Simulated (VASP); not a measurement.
These are LDA (Ceperley-Alder, Perdew-Zunger), VASP's LDA PAW potentials (set 64) (plane waves; VASP 6.6.1) values and carry that method's errors.

VASP ran on this input.

### KPOINTS
```
Automatic mesh
0
Gamma
6 6 6
0 0 0
```

POSCAR:
```
BaZrO3
1
    4.1207961937    -0.0000000000    -0.0000000000
    0.0000000000     4.1207961937    -0.0000000000
   -0.0000000000    -0.0000000000     4.1207961937
Ba Zr O
1 1 3
Direct
  0.0000000000   0.0000000000   0.0000000000
  0.5000000000   0.5000000000   0.5000000000
  0.5000000000   0.0000000000   0.5000000000
  0.0000000000   0.5000000000   0.5000000000
  0.5000000000   0.5000000000   0.0000000000
```

INCAR:
```
! general
SYSTEM  = BaZrO3
PREC    = Accurate
ENCUT   = 620
LREAL   = .FALSE.
LASPH   = .TRUE.

! electronic loop
EDIFF   = 1E-6
NELM    = 100
ALGO    = Normal
LMAXMIX = 4

! smearing
ISMEAR  = 0
SIGMA   = 0.05

! ions
IBRION  = 2
NSW     = 40
ISIF    = 3
EDIFFG  = -0.02
PSTRESS = 50

! output
LWAVE   = .FALSE.
LCHARG  = .FALSE.
```

POTCAR, in this order: Ba_sv Zr_sv O (LDA.64 set). Program: vasp_std.

Unless said otherwise, spin-orbit coupling is left out, though it shifts the bands of the heavy elements here.

Question: Predict the energy per atom (σ→0) and band gap (on the k-mesh).

Answer: 
```yaml
energy per atom (σ→0): -9.144 eV/atom
band gap (on the k-mesh): 3.17 eV
```

OSZICAR:
```
...
DAV:   7    -0.457752551535E+02    0.11157E+00   -0.33054E+00  1360   0.111E+01    0.905E+00
DAV:   8    -0.457211725520E+02    0.54083E-01   -0.27093E-01  1352   0.413E+00    0.680E-01
DAV:   9    -0.457182988489E+02    0.28737E-02   -0.44657E-02  1400   0.121E+00    0.420E-01
DAV:  10    -0.457182799996E+02    0.18849E-04   -0.10622E-02  1344   0.910E-01    0.191E-01
DAV:  11    -0.457180714296E+02    0.20857E-03   -0.15231E-03  1240   0.341E-01    0.291E-02
DAV:  12    -0.457180687841E+02    0.26454E-05   -0.78190E-05  1312   0.648E-02    0.192E-02
DAV:  13    -0.457180687959E+02   -0.11740E-07   -0.31603E-06  1200   0.142E-02
   1 F= -.43534319E+02 E0= -.43534319E+02  d E =-.435343E+02
```

The compound is BaZrO3 in the cubic perovskite structure. It was relaxed first under an external pressure of 5 GPa. F and E0 in the last line of OSZICAR include the pressure-volume term, so they are enthalpies; the energy per atom leaves that term out.
